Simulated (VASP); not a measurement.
# TiAs (P1) in VASP: single point with PBE

Aim: the single point of TiAs with PBE.

All numbers are computed with VASP 6.6.1; they aren't measurements. Logs are shortened: lines on timing, memory, paths and dates and some standing lists are left out, and cuts for length are marked.

### 1 The cell of the first run

The typed cell holds 2 atoms: a = 3.039 Å, b = 3.039 Å, c = 3.542 Å, α = 90.00°, β = 90.00°, γ = 106.09°.

### 2 Single point, PBE (atoms moved at random)

INCAR

```
PREC     = Accurate       # precision mode
ENCUT    = 500            # plane-wave cutoff, eV
EDIFF    = 1E-6           # SCF threshold, eV
ISMEAR   = -1             # smearing method
SIGMA    = 0.05           # smearing width, eV
LREAL    = F              # projectors in reciprocal space
LASPH    = T              # aspherical terms in the spheres
NELM     = 120            # most SCF steps
ALGO     = Normal         # electronic algorithm
ISIF     = 2              # what is computed and relaxed
LWAVE    = F              # write WAVECAR
LCHARG   = F              # write CHGCAR
GGA      = PE             # functional
NBANDS   = 16             # bands
GGA_COMPAT= F
```

KPOINTS

```
regular mesh
0
Gamma
  9 9 8
```

POSCAR

```
TiAs
1.0
    1.8268700000     -2.4281700000      0.0000000000
    1.8268700000      2.4281700000      0.0000000000
    0.0000000000      0.0000000000      3.5422300000
Ti As
1 1
Direct
    0.0053400000      0.0009270000      0.0176780000
    0.4866200000      0.4958650000      0.4937750000
```

Potentials or basis: VASP PAW PBE potentials, release 64 (Ti_sv, As).

Started as:

```
$ cat potpaw_PBE.64/Ti_sv/POTCAR potpaw_PBE.64/As/POTCAR > POTCAR
$ mpirun -np 1 vasp_std > vasp.out
```

OUTCAR:

```text
PREC = Accurate
   ENCUT = 500
   EDIFF = 1E-6
   ISMEAR = -1
   LREAL = F
   LASPH = T
   NELM = 120
   ISIF = 2
   GGA = PE

 ion  position               nearest neighbor table
   1  0.005  0.001  0.018-   2 2.45   2 2.52   2 2.57   2 2.63
   2  0.487  0.496  0.494-   1 2.45   1 2.52   1 2.57   1 2.63

  LATTYP: Found a base centered orthorhombic cell.
 ALAT       =     3.6537400000
 B/A-ratio  =     1.3291421940
 C/A-ratio  =     0.9694805870

  Lattice vectors:

 A1 = (   1.8268700000,  -2.4281700000,   0.0000000000)
 A2 = (   1.8268700000,   2.4281700000,   0.0000000000)
 A3 = (   0.0000000000,   0.0000000000,   3.5422300000)

Analysis of symmetry for initial positions (statically):
=====================================================================
 Subroutine PRICEL returns:
 Original cell was already a primitive cell.

 Routine SETGRP: Setting up the symmetry group for a
 base centered orthorhombic supercell.

 Subroutine GETGRP returns: Found  1 space group operations
 (whereof  1 operations were pure point group operations)
 out of a pool of  8 trial point group operations.

The static configuration has the point symmetry C_1 .

Analysis of symmetry for dynamics (positions and initial velocities):
=====================================================================
 Subroutine PRICEL returns:
 Original cell was already a primitive cell.

 Routine SETGRP: Setting up the symmetry group for a
 base centered orthorhombic supercell.

 Subroutine GETGRP returns: Found  1 space group operations
 (whereof  1 operations were pure point group operations)
 out of a pool of  8 trial point group operations.

The dynamic configuration has the point symmetry C_1 .

 Subroutine INISYM returns: Found  1 space group operations
 (whereof  1 operations are pure point group operations),
 and found     1 'primitive' translations

----------------------------------------------------------------------------------------

                                     Primitive cell

  volume of cell :      31.4263

  direct lattice vectors                    reciprocal lattice vectors
     1.826870000 -2.428170000  0.000000000     0.273692162 -0.205916390  0.000000000
     1.826870000  2.428170000  0.000000000     0.273692162  0.205916390  0.000000000
     0.000000000  0.000000000  3.542230000     0.000000000  0.000000000  0.282308038

  length of vectors
     3.038661473  3.038661473  3.542230000     0.342503955  0.342503955  0.282308038

  position of ions in fractional coordinates (direct lattice)
     0.005340000  0.000927000  0.017678000
     0.486620000  0.495865000  0.493775000

  ion indices of the primitive-cell ions
   primitive index   ion index
                 1           1
                 2           2

----------------------------------------------------------------------------------------

 KPOINTS: regular mesh

Automatic generation of k-mesh.
 Grid dimensions read from file:
 generate k-points for:    9    9    8

 Generating k-lattice:

  Cartesian coordinates                     Fractional coordinates (reciprocal lattice)
     0.030410240 -0.022879599  0.000000000     0.111111111  0.000000000  0.000000000
     0.030410240  0.022879599  0.000000000     0.000000000  0.111111111  0.000000000
     0.000000000  0.000000000  0.035288505     0.000000000  0.000000000  0.125000000

  Length of vectors
     0.038055995  0.038055995  0.035288505

  Shift w.r.t. Gamma in fractional coordinates (k-lattice)
     0.000000000  0.000000000  0.000000000

 Subroutine IBZKPT returns following result:
 ===========================================

 Found    325 irreducible k-points:

 Following reciprocal coordinates:
            Coordinates               Weight
  0.000000  0.000000  0.000000      1.000000
  0.111111  0.000000  0.000000      2.000000
  0.000000  0.111111  0.000000      2.000000
  0.222222  0.000000  0.000000      2.000000
  0.000000  0.222222  0.000000      2.000000
  0.333333  0.000000  0.000000      2.000000
[... 16 lines left out ...]
 -0.111111  0.111111  0.000000      2.000000
  0.222222  0.222222  0.000000      2.000000
 [... further k-points ...]
   k-points           NKPTS =    325   k-points in BZ     NKDIM =    325   number of bands    NBANDS=     16
   number of dos      NEDOS =    301   number of ions     NIONS =      2
   total plane-waves  NPLWV =  16128
   dimension x,y,z NGX =    24 NGY =   24 NGZ =   28
   dimension x,y,z NGXF=    48 NGYF=   48 NGZF=   56
   ions per type =               1   1
   NGX,Y,Z   is equivalent  to a cutoff of  13.13, 13.13, 13.14 a.u.
   NGXF,Y,Z  is equivalent  to a cutoff of  26.26, 26.26, 26.28 a.u.
 SYSTEM =  unknown system
   PREC   = accura    normal or accurate (medium, high low for compatibility)
   ISTART =      0    job   : 0-new  1-cont  2-samecut
   ICHARG =      2    charge: 1-file 2-atom 10-const
   ISPIN  =      1    spin polarized calculation?
   LNONCOLLINEAR =      F non collinear calculations
   LSORBIT =      F    spin-orbit coupling
   LASPH  =      T    aspherical Exc in radial PAW
   ENCUT  =  500.0 eV  36.75 Ry    6.06 a.u.   5.54  5.54  6.46*2*pi/ulx,y,z
   NELM   =    120;   NELMIN=  2; NELMDL= -5     # of ELM steps
   EDIFF  = 0.1E-05   stopping-criterion for ELM
   LREAL  =      F    real-space projection
   EDIFFG = 0.1E-04   stopping-criterion for IOM
   NSW    =      0    number of steps for IOM
   IBRION =     -1    ionic relax: 0-MD 1-quasi-New 2-CG
   NFREE  =      0    steps in history (QN), initial steepest desc. (CG)
   ISIF   =      2    stress and relaxation
   ISYM   =      2    0-nonsym 1-usesym 2-fastsym
   POTIM  = 0.5000    time-step for ionic-motion
   TEBEG  =    0.0;   TEEND  =   0.0 temperature during run
   PSTRESS=    0.0 pullay stress
   NELECT =      17.0000    total number of electrons
   NUPDOWN=      -1.0000    fix difference up-down
   EMIN   =  10.00;   EMAX   =-10.00  energy-range for DOS
   EFERMI =   0.00;   METHOD = LEGACY
   ISMEAR =    -1;   SIGMA  =   0.05  broadening in eV -4-tet -1-fermi 0-gaus
   EFERMI_NEDOS =   21; number of points for ismear=-14 and -15
   IALGO  =     38    algorithm
   IMIX   =      4    mixing-type and parameters
     AMIX     =   0.40;   BMIX     =  1.00
     AMIX_MAG =   1.60;   BMIX_MAG =  1.00
  volume/ion in A,a.u.               =      15.71       106.04
  Fermi-wavevector in a.u.,A,eV,Ry     =   1.333910  2.520725 24.209075  1.779317
  Thomas-Fermi vector in A             =   2.462732
   LORBIT       =      0    0 simple, 1 ext, 2 COOP (PROOUT), +10 PAW based schemes
   GGA     = PE    functional components
   LHFCALC =     F    Hartree Fock is set to
   AEXX    =    0.0000 exact exchange contribution
   IVDW    =     0    specifies the selected vdW correction
   LEPSILON=     F    determine dielectric tensor
   LRPA    =     F    only Hartree local field effects (RPA)
 non-spin polarized calculation
  energy-cutoff  :      500.00
  volume of cell :       31.43
 maximum number of plane-waves:       816
 NGX is ok and might be reduce to    24
   NGX = 11   NGY = 11   NGZ = 13

 number of electron      17.0000001 magnetization

 Free energy of the ion-electron system (eV)
  ---------------------------------------------------
  ext. energy  EPLUGINS =         0.00000000
  ---------------------------------------------------
  free energy    TOTEN  =       -13.63382842 eV

  energy without entropy =      -13.62094006  energy(sigma->0) =      -13.62738424

 E-fermi :   9.4323     XC(G=0): -11.7619

 val. band max:        9.4305625302   @ k =   0.4444   0.3333   0.5000
 cond. band min:       9.4333783334   @ k =   0.3333   0.4444   0.5000
 fundamental gap:      0.0028158032
 Fermi energy:         9.4323348219

 k-point     1 :       0.0000    0.0000    0.0000
  band No.  band energies     occupation
      1     -47.7604      2.00000
      2     -24.1467      2.00000
      3     -23.9757      2.00000
      4     -23.7813      2.00000
      5      -4.7415      2.00000
      6       6.9622      2.00000
[... 8 lines left out ...]
     15      18.9518      0.00000
     16      19.4464      0.00000

 k-point     2 :       0.1111    0.0000    0.0000
  band No.  band energies     occupation
      1     -47.7572      2.00000
      2     -24.1424      2.00000
      3     -23.9921      2.00000
      4     -23.7972      2.00000
      5      -4.5378      2.00000
      6       6.8975      2.00000
[... 8 lines left out ...]
     15      18.8782      0.00000
     16      20.2900      0.00000

 k-point     3 :       0.0000    0.1111    0.0000
  band No.  band energies     occupation
      1     -47.7572      2.00000
      2     -24.1423      2.00000
      3     -23.9919      2.00000
      4     -23.7974      2.00000
      5      -4.5377      2.00000
      6       6.8971      2.00000
[... 8 lines left out ...]
     15      18.8539      0.00000
     16      20.3179      0.00000

 k-point     4 :       0.2222    0.0000    0.0000
  band No.  band energies     occupation
      1     -47.7490      2.00000
      2     -24.1311      2.00000
      3     -24.0444      2.00000
      4     -23.8256      2.00000
      5      -3.9500      2.00000
      6       5.8743      2.00000
[... 8 lines left out ...]
     15      18.0347      0.00000
     16      21.1749      0.00000
[... 324 lines left out ...]
 k-point    22 :       0.1111   -0.2222    0.0000
  band No.  band energies     occupation
      1     -47.7468      2.00000
      2     -24.1307      2.00000
      3     -24.0301      2.00000
      4     -23.8518      2.00000
      5      -3.9840      2.00000
      6       6.4711      2.00000
[... 8 lines left out ...]
     15      18.4726      0.00000
     16      20.0749      0.00000

 k-point    23 :      -0.1111    0.1111    0.0000
  band No.  band energies     occupation
      1     -47.7546      2.00000
      2     -24.1402      2.00000
      3     -23.9927      2.00000
      4     -23.8172      2.00000
      5      -4.4561      2.00000
      6       7.0908      2.00000
[... 8 lines left out ...]
     15      19.8611      0.00000
     16      20.1112      0.00000

 k-point    24 :       0.2222    0.2222    0.0000
  band No.  band energies     occupation
      1     -47.7372      2.00000
      2     -24.1143      2.00000
      3     -24.0878      2.00000
      4     -23.9006      2.00000
      5      -2.8526      2.00000
      6       5.0125      2.00000
[... 8 lines left out ...]
     15      20.0615      0.00000
     16      21.5768      0.00000

 [... further k-points ...]
[... 5 lines left out ...]
  --------------------------------------------------------------------------------------
  -------------------------------------------------------------------------------------
  Total        1.5839523      1.4468131      1.4360532      0.0106220     -0.0179896      0.1617863
  in kB       80.7531005     73.7614666     73.2129015      0.5415328     -0.9171474      8.2481945
  external PRESSURE =      75.9091562 kB  Pullay stress =       0.0000000 kB

 VOLUME and BASIS-vectors are now :
 -----------------------------------------------------------------------------
  energy-cutoff  :      500.00
  volume of cell :       31.43
      direct lattice vectors                 reciprocal lattice vectors
     1.826870000 -2.428170000  0.000000000     0.273692162 -0.205916390  0.000000000
     1.826870000  2.428170000  0.000000000     0.273692162  0.205916390  0.000000000
     0.000000000  0.000000000  3.542230000     0.000000000  0.000000000  0.282308038

 POSITION                                       TOTAL-FORCE (eV/Angst)
 -----------------------------------------------------------------------------------
      0.01145     -0.01072      0.06262        -0.451687     -0.052008     -0.866260
      1.79487      0.02245      1.74906         0.451687      0.052008      0.866260
 -----------------------------------------------------------------------------------
    total drift:                                0.000008      0.000016     -0.000059

  FREE ENERGIE OF THE ION-ELECTRON SYSTEM (eV)
  ---------------------------------------------------
  free  energy   TOTEN  =       -13.6338284198 eV

  energy  without entropy=      -13.6209400563  energy(sigma->0) =      -13.62738424
```

It took 1.7 min on 1 thread of Intel Xeon 8481C, shared host; peak memory 0.28 GiB.

Results:

| Property | Result |
| --- | --- |
| Free energy | -13.6338 eV |
| Pressure | 7.6 GPa |
| Largest force | 0.978 eV/Å |
| Band gap on the k mesh | zero (an odd number of electrons rules out a gap without spin polarisation) |

Forces in eV/Å, atoms in the order of the input:
```
Ti  -0.452 -0.052 -0.866
As   0.452  0.052  0.866
```

Caveat: the cell differs from its parent crystal (atoms moved at random); the cell stands under pressure; an odd number of electrons without spin polarisation forces a metal; a magnetic or distorted state may lie lower.
